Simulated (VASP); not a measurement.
# Ga2SnO (Cmmm) in VASP: notebook

Runs on Ga2SnO. Level: PBE. Tasks: relaxation of cell and atoms.

All numbers are computed with VASP 6.6.1; they aren't measurements. Logs are shortened: lines on timing, memory, paths and dates and some standing lists are left out, and cuts for length are marked.

## 1. Starting point

The structure is orthorhombic, space group Cmmm (No. 65). The conventional cell has a = 4.761 Å, b = 6.709 Å, c = 4.878 Å, α = 90.00°, β = 90.00°, γ = 90.00°. Ga (site symmetry mmm) has 2 Sn at 2.38 Å and 2 Ga at 2.44 Å as nearest neighbours. Ga (site symmetry mmm) is surrounded by 2 O at 2.38 Å and 2 Ga at 2.44 Å. Sn (site symmetry mmm) has 2 Ga at 2.38 Å and 2 O at 2.44 Å as nearest neighbours. Around O (site symmetry mmm) lie 2 Ga at 2.38 Å and 2 Sn at 2.44 Å.

The cell was built by a generator and needn't be a form met in nature.

## 2. Relaxation of cell and atoms, PBE

File INCAR:

```
ALGO = Fast
EDIFF = 1E-4
EDIFFG = -0.08
ENCUT = 520
GGA = PE
IBRION = 2
ISIF = 3
ISMEAR = 0
LASPH = True
LCHARG = False
LREAL = False
LWAVE = False
NELM = 60
NSW = 24
PREC = Normal
SIGMA = 0.15
```

File KPOINTS:

```
k-points
0
Gamma
  4 4 3
```

File POSCAR:

```
Ga2SnO
1.0
    2.3806722500     -3.3545964800      0.0000000000
    2.3806722500      3.3545964800      0.0000000000
    0.0000000000      0.0000000000      4.8782546500
Ga Sn O
2 1 1
Direct
    0.0000000000      0.0000000000      0.5000000000
    0.0000000000      0.0000000000      0.0000000000
    0.5000000000      0.5000000000      0.5000000000
    0.5000000000      0.5000000000      0.0000000000
```

Potentials or basis: VASP PAW PBE potentials, release 64 (Ga_d, Sn_d, O).

On the command line:

```console
$ cat potpaw_PBE.64/Ga_d/POTCAR potpaw_PBE.64/Sn_d/POTCAR potpaw_PBE.64/O/POTCAR > POTCAR
$ mpirun -np 1 vasp_std > vasp.out
```

OUTCAR:

```text
EDIFF = 1E-4
   EDIFFG = -0.08
   ENCUT = 520
   GGA = PE
   IBRION = 2
   ISIF = 3
   ISMEAR = 0
   LASPH = True
   LREAL = False
   NELM = 60
   NSW = 24
   PREC = Normal

 ion  position               nearest neighbor table
   1  0.000  0.000  0.500-   3 2.38   3 2.38   2 2.44   2 2.44
   2  0.000  0.000  0.000-   4 2.38   4 2.38   1 2.44   1 2.44
   3  0.500  0.500  0.500-   1 2.38   1 2.38   4 2.44   4 2.44
   4  0.500  0.500  0.000-   2 2.38   2 2.38   3 2.44   3 2.44

  LATTYP: Found a base centered orthorhombic cell.
 ALAT       =     4.7613445000
 B/A-ratio  =     1.4090963088
 C/A-ratio  =     1.0245540204

  Lattice vectors:

 A1 = (   2.3806722500,  -3.3545964800,   0.0000000000)
 A2 = (   2.3806722500,   3.3545964800,   0.0000000000)
 A3 = (   0.0000000000,   0.0000000000,   4.8782546500)

Analysis of symmetry for initial positions (statically):
=====================================================================
 Subroutine PRICEL returns:
 Original cell was already a primitive cell.

 Routine SETGRP: Setting up the symmetry group for a
 base centered orthorhombic supercell.

 Subroutine GETGRP returns: Found  8 space group operations
 (whereof  8 operations were pure point group operations)
 out of a pool of  8 trial point group operations.

The static configuration has the point symmetry D_2h.

Analysis of symmetry for dynamics (positions and initial velocities):
=====================================================================
 Subroutine PRICEL returns:
 Original cell was already a primitive cell.

 Routine SETGRP: Setting up the symmetry group for a
 base centered orthorhombic supercell.

 Subroutine GETGRP returns: Found  8 space group operations
 (whereof  8 operations were pure point group operations)
 out of a pool of  8 trial point group operations.

The dynamic configuration has the point symmetry D_2h.

 Subroutine INISYM returns: Found  8 space group operations
 (whereof  8 operations are pure point group operations),
 and found     1 'primitive' translations

----------------------------------------------------------------------------------------

                                     Primitive cell

  volume of cell :      77.9174

  direct lattice vectors                    reciprocal lattice vectors
     2.380672250 -3.354596480  0.000000000     0.210024710 -0.149049223  0.000000000
     2.380672250  3.354596480  0.000000000     0.210024710  0.149049223  0.000000000
     0.000000000  0.000000000  4.878254650     0.000000000  0.000000000  0.204991349

  length of vectors
     4.113504334  4.113504334  4.878254650     0.257538444  0.257538444  0.204991349
[... 97 lines left out ...]
  Thomas-Fermi vector in A             =   2.498879
   LORBIT       =      0    0 simple, 1 ext, 2 COOP (PROOUT), +10 PAW based schemes
   GGA     = PE    functional components
   LHFCALC =     F    Hartree Fock is set to
   AEXX    =    0.0000 exact exchange contribution
   IVDW    =     0    specifies the selected vdW correction
   LEPSILON=     F    determine dielectric tensor
   LRPA    =     F    only Hartree local field effects (RPA)
 conjugate gradient relaxation of ions
 non-spin polarized calculation
 RMM-DIIS sequential band-by-band and
 Gauss-broadening in eV      SIGMA  =   0.15
  energy-cutoff  :      520.00
  volume of cell :       77.92
 maximum number of plane-waves:      2108
   NGX = 15   NGY = 15   NGZ = 19

--------------------------------------- Ionic step        1  -------------------------------------------

 number of electron      45.9999885 magnetization

 Free energy of the ion-electron system (eV)
  ---------------------------------------------------
  ext. energy  EPLUGINS =         0.00000000
  ---------------------------------------------------
  free energy    TOTEN  =       -14.71740336 eV

  energy without entropy =      -14.71274713  energy(sigma->0) =      -14.71507525

------------------------ aborting loop because EDIFF is reached ----------------------------------------

  FORCE on cell =-STRESS in cart. coord.  units (eV):
  Direction    XX          YY          ZZ          XY          YZ          ZX
  --------------------------------------------------------------------------------------
  -------------------------------------------------------------------------------------
  Total        9.0584474     -2.0202723      1.1452737      0.0000000      0.0000000      0.0000000
  in kB      186.2644576    -41.5418778     23.5497063      0.0000000      0.0000000      0.0000000
  external PRESSURE =      56.0907620 kB  Pullay stress =       0.0000000 kB
[... 63 lines left out ...]
--------------------------------------- Ionic step        3  -------------------------------------------

 number of electron      45.9999926 magnetization

 E-fermi :   4.1465     XC(G=0):  -9.7813

 val. band max:        4.0235241102   @ k =   0.5000  -0.0000   0.0000
 cond. band min:       4.3159482493   @ k =   0.5000   0.2500   0.3333
 fundamental gap:      0.2924241391
 Fermi energy:         4.1464929125

 k-point     1 :       0.0000    0.0000    0.0000
  band No.  band energies     occupation
      1     -17.3989      2.00000
      2     -17.3584      2.00000
      3     -17.3018      2.00000
      4     -17.2870      2.00000
      5     -17.2584      2.00000
      6     -12.0817      2.00000
[... 440 lines left out ...]
  FREE ENERGIE OF THE ION-ELECTRON SYSTEM (eV)
  ---------------------------------------------------
  free  energy   TOTEN  =       -15.1658618504 eV

  energy  without entropy=      -15.1583477091  energy(sigma->0) =      -15.16210478

[... ionic steps 4 to 7 ...]

--------------------------------------- Ionic step        8  -------------------------------------------

 number of electron      45.9999907 magnetization

------------------------ aborting loop because EDIFF is reached ----------------------------------------
[... 71 lines left out ...]
--------------------------------------- Ionic step       10  -------------------------------------------

 number of electron      45.9999910 magnetization

 Free energy of the ion-electron system (eV)
  ---------------------------------------------------
  ext. energy  EPLUGINS =         0.00000000
  ---------------------------------------------------
  free energy    TOTEN  =       -15.57606369 eV

  energy without entropy =      -15.55334815  energy(sigma->0) =      -15.56470592

 E-fermi :   5.2804     XC(G=0): -10.5558

 val. band max:        5.1538373665   @ k =   0.5000   0.2500   0.3333
 cond. band min:       5.3166961408   @ k =   0.5000   0.2500   0.0000
 fundamental gap:      0.1628587744
 Fermi energy:         5.2804074175

 k-point     1 :       0.0000    0.0000    0.0000
  band No.  band energies     occupation
      1     -15.9086      2.00000
      2     -15.8831      2.00000
      3     -15.8624      2.00000
      4     -15.7925      2.00000
      5     -15.7923      2.00000
      6     -11.2339      2.00000
[... 440 lines left out ...]
  FREE ENERGIE OF THE ION-ELECTRON SYSTEM (eV)
  ---------------------------------------------------
  free  energy   TOTEN  =       -15.5760636896 eV

  energy  without entropy=      -15.5533481522  energy(sigma->0) =      -15.56470592

 reached required accuracy - stopping structural energy minimisation
```

OSZICAR:

```text
N       E                     dE             d eps       ncg     rms          rms(c)
DAV:   1     0.381507317725E+03    0.38151E+03   -0.23797E+04   772   0.294E+03
DAV:   2     0.429368201693E+02   -0.33857E+03   -0.33164E+03   807   0.564E+02
DAV:   3    -0.135940209634E+02   -0.56531E+02   -0.54235E+02   910   0.189E+02
DAV:   4    -0.170103502292E+02   -0.34163E+01   -0.33729E+01   895   0.461E+01
[... 89 lines left out ...]
       N       E                     dE             d eps       ncg     rms          rms(c)
DAV:   1    -0.155769816257E+02   -0.96110E-03   -0.17149E-02   894   0.162E+00    0.188E-01
RMM:   2    -0.155763004088E+02    0.68122E-03   -0.19683E-03   863   0.473E-01    0.878E-02
RMM:   3    -0.155761340128E+02    0.16640E-03   -0.36204E-04   573   0.189E-01    0.522E-02
RMM:   4    -0.155760636896E+02    0.70323E-04   -0.10669E-04   436   0.100E-01
  10 F= -.15576064E+02 E0= -.15564706E+02  d E =-.147456E-01
```

CONTCAR:

```text
Ga2SnO
   1.00000000000000
     2.7609972071571596   -2.7565791893329297    0.0000000000000000
     2.7609972071571596    2.7565791893329297    0.0000000000000000
     0.0000000000000000    0.0000000000000000    4.8812457888711736
  Ga              Sn              O
     2     1     1
Direct
     0.0000000000000000    0.0000000000000000    0.5000000000000000
     0.0000000000000000    1.0000000000000000    0.0000000000000000
     0.5000000000000000    0.5000000000000000    0.5000000000000000
     0.5000000000000000    0.5000000000000000    0.0000000000000000

  0.00000000E+00  0.00000000E+00  0.00000000E+00
  0.00000000E+00  0.00000000E+00  0.00000000E+00
  0.00000000E+00  0.00000000E+00  0.00000000E+00
  0.00000000E+00  0.00000000E+00  0.00000000E+00
```

It took 2.4 min on 1 thread of Intel Xeon Platinum 8259CL at 2.50GHz (Skylake/Cascade Lake), shared host; peak memory 0.17 GiB.

Results:

```yaml
Free_energy: -15.5761 eV
Relaxed_volume: 18.58 Å³/atom
Relaxed_cell: a = 3.902 Å, b = 3.902 Å, c = 4.881 Å, α = 90.00°, β = 90.00°, γ = 89.91°
Space_group_after_relaxing_to_0.05_Å: P4/mmm (No. 123)
Energy_gained_by_relaxing: 214.7 meV/atom
Ionic_steps: 10
Pressure_after_relaxing: 0.0 GPa
Band_gap_on_the_k_mesh: none (metal or under the smearing width)
```

Stress tensor (GPa, compression positive):
```
-0.58  0.00  0.00
 0.00  0.13  0.00
 0.00  0.00  0.61
```

The path:
| step | energy change (eV) | largest force (eV/Å) | pressure (GPa) | volume (Å³) |
| --- | --- | --- | --- | --- |
| 1 | 0.0000 | 0.0000 | 5.61 | 77.92 |
| 2 | -0.4462 | 0.0000 | -3.33 | 85.49 |
| 3 | -0.4485 | 0.0000 | -3.88 | 85.98 |
| 4 | -0.6425 | 0.0000 | -2.78 | 81.21 |
| 5 | -0.7716 | 0.0000 | 0.29 | 75.73 |
| 6 | -0.7752 | 0.0000 | 1.23 | 74.45 |
| 7 | -0.8428 | 0.0000 | 1.68 | 72.35 |
| 8 | -0.8439 | 0.0000 | 1.47 | 72.59 |
| 9 | -0.8586 | 0.0000 | -0.54 | 74.39 |
| 10 | -0.8587 | 0.0000 | 0.05 | 74.30 |

Final structure:
```
Ga Sn O
1.0
     2.76100   -2.75658    0.00000
     2.76100    2.75658    0.00000
     0.00000    0.00000    4.88125
Ga Sn O
2 1 1
Direct
  0.00000 0.00000 0.50000
  0.00000 0.00000 0.00000
  0.50000 0.50000 0.50000
  0.50000 0.50000 0.00000
```

Levels at points of the mesh, in eV from the Fermi level:
```csv
k point,band 20,band 21,band 22,band 23,band 24,band 25,band 26,band 27
"(0.00, 0.00, 0.00)",-2.45,-2.43,-0.58,0.49,0.50,1.52,4.46,6.64
"(0.50, 0.00, 0.00)",-2.75,-1.75,-1.36,0.07,2.01,2.23,3.35,4.97
"(0.50, 0.50, 0.00)",-4.58,-3.41,-1.39,-1.38,-0.72,0.14,5.37,5.65
```

Caveat: the k mesh is coarse (spacing up to 0.43 Å⁻¹), so the values aren't converged; the relaxation stopped at a loose force limit of 0.08 eV/Å, so its end isn't a converged minimum.

## 3. Relaxation of cell and atoms, PBE

This run uses another cell than the first one, of 17.00 Å³/atom, 0.873 times its volume.

INCAR is that of step 2.

File KPOINTS:

```
k-points
0
Gamma
  4 4 4
```

File POSCAR:

```
Ga2SnO
1.0
    4.0378570400      0.0000000000      0.0000000000
    0.0000000000      4.0378570400      0.0000000000
    0.0000000000      0.0000000000      4.1700499200
Ga Sn O
2 1 1
Direct
    0.0000000000      0.5000000000      0.5000000000
    0.5000000000      0.0000000000      0.5000000000
    0.5000000000      0.5000000000      0.0000000000
    0.0000000000      0.0000000000      0.0000000000
```

Potentials or basis: VASP PAW PBE potentials, release 64 (Ga_d, Sn_d, O).

On the command line:

```console
$ cat potpaw_PBE.64/Ga_d/POTCAR potpaw_PBE.64/Sn_d/POTCAR potpaw_PBE.64/O/POTCAR > POTCAR
$ mpirun -np 1 vasp_std > vasp.out
```

Wall time 3.1 min (1 thread of Intel Xeon Platinum 8259CL at 2.50GHz (Skylake/Cascade Lake), shared host); peak memory 0.16 GiB.

The run converged. Its results:

| Quantity | Value |
| --- | --- |
| Free energy | -15.1490 eV |
| Relaxed volume | 17.44 Å³/atom |
| Relaxed cell | a = 3.615 Å, b = 3.615 Å, c = 5.338 Å, α = 90.00°, β = 90.00°, γ = 90.00° |
| Space group after relaxing (to 0.05 Å) | P4/mmm (No. 123) |
| Energy gained by relaxing | 230.1 meV/atom |
| Ionic steps | 15 |
| Pressure after relaxing | 0.2 GPa |
| Band gap on the k mesh | none (metal or under the smearing width) |

Stress tensor (GPa, compression positive):
```
 0.46  0.00  0.00
 0.00  0.46  0.00
 0.00  0.00 -0.18
```

Step by step:
| step | energy change (eV) | largest force (eV/Å) | pressure (GPa) | volume (Å³) |
| --- | --- | --- | --- | --- |
| 1 | 0.0000 | 0.0000 | 3.98 | 67.99 |
| 2 | -0.1765 | 0.0000 | -0.09 | 72.18 |
| 3 | -0.2422 | 0.0000 | -3.89 | 76.43 |
| 4 | -0.3578 | 0.0000 | -4.11 | 76.68 |
| 5 | -0.6433 | 0.0000 | -4.91 | 76.91 |
| 6 | -0.6315 | 0.0000 | -4.20 | 75.26 |
| 7 | -0.7465 | 0.0000 | -6.31 | 76.73 |
| 8 | -0.7536 | 0.0000 | -5.17 | 75.89 |
| 9 | -0.7843 | 0.0000 | -6.00 | 76.52 |
| 10 | -0.9073 | 0.0000 | -0.25 | 70.28 |
| 11 | -0.9080 | 0.0000 | -2.04 | 70.67 |
| 12 | -0.9077 | 0.0000 | 0.42 | 70.40 |
| 13 | -0.9079 | 0.0000 | -0.96 | 70.53 |
| 14 | -0.9177 | 0.0000 | 0.17 | 70.05 |
| 15 | -0.9203 | 0.0000 | 0.25 | 69.76 |

Final structure:
```yaml
crystal:
  lattice:
    - [3.61499, 0.00000, 0.00000]
    - [0.00000, 3.61499, 0.00000]
    - [0.00000, 0.00000, 5.33849]
  atoms:
    - { symbol: Ga, position: [0.00000, 0.50000, 0.50000] }
    - { symbol: Ga, position: [0.50000, 0.00000, 0.50000] }
    - { symbol: Sn, position: [0.50000, 0.50000, 0.00000] }
    - { symbol: O, position: [0.00000, 0.00000, 0.00000] }
```

Levels at points of the mesh, in eV from the Fermi level:
```
           k point  band 19  band 20  band 21  band 22  band 23  band 24  band 25  band 26  band 27
(0.00, 0.00, 0.00)    -5.05    -3.43    -3.43    -0.40     0.49     0.49     1.17     5.56     5.97
(0.50, 0.00, 0.00)    -5.22    -3.10    -2.58    -2.15    -0.03     0.96     2.29     2.42     4.15
(0.50, 0.50, 0.00)    -6.08    -3.31    -3.21    -3.21    -2.45    -1.80     0.46     1.50     1.50
(0.00, 0.00, 0.50)    -3.30    -3.30    -2.28     0.34     0.34     1.27     1.42     2.12     4.45
(0.50, 0.00, 0.50)    -7.34    -2.55    -1.78    -1.42    -0.58     3.02     3.57     3.92     4.12
(0.50, 0.50, 0.50)    -5.29    -4.72    -4.64    -4.64    -4.25    -1.00     1.92     1.92     4.75
```

Caveat: the k mesh is coarse (spacing up to 0.39 Å⁻¹), so the values aren't converged; the relaxation stopped at a loose force limit of 0.08 eV/Å, so its end isn't a converged minimum.
